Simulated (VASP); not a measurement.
Method: PBE GGA with D3 dispersion (Becke-Johnson damping), VASP's PBE PAW potentials (set 64) (plane waves; VASP).

VASP ran on this input.

POSCAR:
```
Sb slab of WSe2/Sb
1
    8.6780640000     0.0000000000     0.0000000000
   -4.3390320000     7.5154240000     0.0000000000
    0.0000000000     0.0000000000    20.2630900000
Sb
16
Direct
  0.0000000000   0.0000000000   0.3701310000
  0.1666670000   0.3333330000   0.4444740000
  0.3333330000   0.1666670000   0.5555260000
  0.0000000000   0.0000000000   0.6298690000
  0.0000000000   0.5000000000   0.3701310000
  0.1666670000   0.8333330000   0.4444740000
  0.3333330000   0.6666670000   0.5555260000
  0.0000000000   0.5000000000   0.6298690000
  0.5000000000   0.0000000000   0.3701310000
  0.6666670000   0.3333330000   0.4444740000
  0.8333330000   0.1666670000   0.5555260000
  0.5000000000   0.0000000000   0.6298690000
  0.5000000000   0.5000000000   0.3701310000
  0.6666670000   0.8333330000   0.4444740000
  0.8333330000   0.6666670000   0.5555260000
  0.5000000000   0.5000000000   0.6298690000
```

### KPOINTS
```
kpoints
0
gamma
 3 3 1
```

**INCAR**
```
! general
SYSTEM  = Sb slab of WSe2/Sb
PREC    = Normal
ENCUT   = 350
LREAL   = Auto
LASPH   = .True.
SYMPREC = 1E-4

! electronic loop
EDIFF   = 1E-5
NELM    = 100
NELMIN  = 4
ALGO    = Normal
LMAXMIX = 4

! smearing
ISMEAR  = 1
SIGMA   = 0.1

! functional
GGA     = PE
IVDW    = 12

! ions
IBRION  = 2
NSW     = 70
ISIF    = 2
EDIFFG  = -0.03

! output
LWAVE   = .True.
LCHARG  = .False.

! other
LDIPOL  = .True.
IDIPOL  = 3
DIPOL   = 0.5 0.5 0.5
```

POTCAR, in this order: Sb (PBE.64 set). Program: vasp_std.

Output of the run:

### OSZICAR
```
       N       E                     dE             d eps       ncg     rms          rms(c)
DAV:   1     0.421010169056E+03    0.42101E+03   -0.18948E+04   294   0.840E+02
DAV:   2    -0.137330536235E+02   -0.43474E+03   -0.42219E+03   396   0.173E+02
DAV:   3    -0.629435377075E+02   -0.49210E+02   -0.48492E+02   339   0.614E+01
DAV:   4    -0.651848983010E+02   -0.22414E+01   -0.22277E+01   420   0.144E+01
DAV:   5    -0.652473075839E+02   -0.62409E-01   -0.62345E-01   436   0.287E+00    0.834E+00
DAV:   6    -0.651273368164E+02    0.11997E+00   -0.12320E-01   356   0.117E+00    0.502E+00
DAV:   7    -0.650566493697E+02    0.70687E-01   -0.20829E-01   348   0.149E+00    0.305E-01
DAV:   8    -0.650570785945E+02   -0.42922E-03   -0.14271E-02   356   0.430E-01    0.163E-01
DAV:   9    -0.650570316501E+02    0.46944E-04   -0.39001E-03   396   0.196E-01    0.746E-02
DAV:  10    -0.650568935637E+02    0.13809E-03   -0.13263E-03   364   0.986E-02    0.374E-02
DAV:  11    -0.650569590864E+02   -0.65523E-04   -0.11253E-04   364   0.369E-02    0.188E-02
DAV:  12    -0.650572200806E+02   -0.26099E-03   -0.18271E-04   348   0.360E-02    0.107E-02
DAV:  13    -0.650572932846E+02   -0.73204E-04   -0.35197E-05   276   0.164E-02    0.955E-03
DAV:  14    -0.650573898627E+02   -0.96578E-04   -0.39208E-05   284   0.157E-02    0.393E-03
DAV:  15    -0.650574192548E+02   -0.29392E-04   -0.49844E-06   244   0.644E-03    0.298E-03
DAV:  16    -0.650574710594E+02   -0.51805E-04   -0.49403E-06   244   0.496E-03    0.166E-03
DAV:  17    -0.650575270609E+02   -0.56002E-04   -0.17372E-06   236   0.311E-03    0.150E-03
DAV:  18    -0.650575403426E+02   -0.13282E-04   -0.53064E-07   196   0.173E-03    0.113E-03
DAV:  19    -0.650575528305E+02   -0.12488E-04   -0.63878E-07   180   0.196E-03    0.285E-04
DAV:  20    -0.650575538695E+02   -0.10390E-05   -0.14874E-07   180   0.110E-03
   1 F= -.70213465E+02 E0= -.70213478E+02  d E =-.702135E+02
       N       E                     dE             d eps       ncg     rms          rms(c)
DAV:   1    -0.650667463011E+02   -0.91935E-02   -0.22754E-01   313   0.167E+00    0.173E-01
DAV:   2    -0.650678298449E+02   -0.10835E-02   -0.16668E-02   364   0.378E-01    0.382E-02
DAV:   3    -0.650678345912E+02   -0.47463E-05   -0.49369E-04   411   0.779E-02    0.239E-02
DAV:   4    -0.650678182895E+02    0.16302E-04   -0.26379E-05   260   0.175E-02    0.115E-02
DAV:   5    -0.650678086142E+02    0.96752E-05   -0.12825E-05   186   0.131E-02
   2 F= -.70224368E+02 E0= -.70224868E+02  d E =-.109025E-01
       N       E                     dE             d eps       ncg     rms          rms(c)
DAV:   1    -0.650687265131E+02   -0.90822E-03   -0.48357E-02   314   0.768E-01    0.808E-02
DAV:   2    -0.650689542839E+02   -0.22777E-03   -0.35770E-03   364   0.175E-01    0.178E-02
DAV:   3    -0.650689522355E+02    0.20484E-05   -0.10668E-04   371   0.363E-02    0.110E-02
DAV:   4    -0.650689458866E+02    0.63489E-05   -0.56600E-06   177   0.890E-03
   3 F= -.70225799E+02 E0= -.70226469E+02  d E =-.123339E-01
```

**OUTCAR**
```
------------------------ aborting loop because EDIFF is reached ----------------------------------------
 Edisp (eV)   -5.15685
  FORCE on cell =-STRESS in cart. coord.  units (eV):
  Direction    XX          YY          ZZ          XY          YZ          ZX
  --------------------------------------------------------------------------------------
  Total      -9.52748    -9.52748     0.09984    -0.00000     0.00000     0.00000
  in kB     -11.55066   -11.55066     0.12105    -0.00000     0.00000     0.00000
  external pressure =       -7.66 kB  Pullay stress =        0.00 kB
  volume of cell :     1321.55
      direct lattice vectors                 reciprocal lattice vectors
     8.678064000  0.000000000  0.000000000     0.115233075  0.066529846  0.000000000
    -4.339032000  7.515424000  0.000000000     0.000000000  0.133059692  0.000000000
     0.000000000  0.000000000 20.263090000     0.000000000  0.000000000  0.049350815
 POSITION                                       TOTAL-FORCE (eV/Angst)
 -----------------------------------------------------------------------------------
      0.00000      0.00000      7.49267        -0.000000      0.000000     -0.003640
      0.00000      2.50514      9.01894        -0.000000     -0.000000      0.010456
      2.16951      1.25257     11.24415         0.000000      0.000000     -0.010456
      0.00000      0.00000     12.77042        -0.000000      0.000000      0.003640
     -2.16952      3.75771      7.49267         0.000000      0.000000     -0.003640
     -2.16951      6.26285      9.01894        -0.000000     -0.000000      0.010456
     -0.00000      5.01029     11.24415         0.000000      0.000000     -0.010456
     -2.16952      3.75771     12.77042        -0.000000      0.000000      0.003640
      4.33903      0.00000      7.49267         0.000000      0.000000     -0.003640
      4.33904      2.50514      9.01894         0.000000     -0.000000      0.010456
      6.50854      1.25257     11.24415         0.000000     -0.000000     -0.010456
      4.33903      0.00000     12.77042         0.000000      0.000000      0.003640
      2.16952      3.75771      7.49267         0.000000     -0.000000     -0.003640
      2.16952      6.26285      9.01894         0.000000      0.000000      0.010456
      4.33903      5.01029     11.24415        -0.000000      0.000000     -0.010456
      2.16952      3.75771     12.77042         0.000000      0.000000      0.003640
 -----------------------------------------------------------------------------------
    total drift:                               -0.000000      0.000000      0.000000
  FREE ENERGIE OF THE ION-ELECTRON SYSTEM (eV)
  ---------------------------------------------------
  free  energy   TOTEN  =       -70.2257989231 eV

  energy  without entropy=      -70.2278104950  energy(sigma->0) =      -70.22646945

 reached required accuracy - stopping structural energy minimisation
```
(Selected blocks of OUTCAR.)

**CONTCAR**
```
Sb slab of WSe2/Sb
   1.00000000000000
     8.6780639999999991    0.0000000000000000    0.0000000000000000
    -4.3390319999999996    7.5154240000000003    0.0000000000000000
     0.0000000000000000    0.0000000000000000   20.2630899999999983
  Sb
    16
Direct
     0.0000000000000000    0.0000000000000000    0.3697694428137649
     0.1666669999999968    0.3333330000000032    0.4450919621392223
     0.3333330000000032    0.1666669999999968    0.5549080378607778
     0.0000000000000000    0.0000000000000000    0.6302305571862351
     0.0000000000000000    0.5000000000000000    0.3697694428137649
     0.1666669999999968    0.8333330000000032    0.4450919621392223
     0.3333330000000032    0.6666669999999968    0.5549080378607778
     0.0000000000000000    0.5000000000000000    0.6302305571862351
     0.5000000000000000    0.0000000000000000    0.3697694428137649
     0.6666669999999968    0.3333330000000032    0.4450919621392223
     0.8333330000000032    0.1666669999999968    0.5549080378607778
     0.5000000000000000    0.0000000000000000    0.6302305571862351
     0.5000000000000000    0.5000000000000000    0.3697694428137649
     0.6666669999999968    0.8333330000000032    0.4450919621392223
     0.8333330000000032    0.6666669999999968    0.5549080378607778
     0.5000000000000000    0.5000000000000000    0.6302305571862351
```

The cell is a slab of two Sb bilayers (A7 structure) with vacuum. Its in-plane lattice was held fixed at the size used for a WSe2/Sb contact, not relaxed for Sb: only the atoms moved, and the in-plane stress left at the end shows that the slab is stretched.
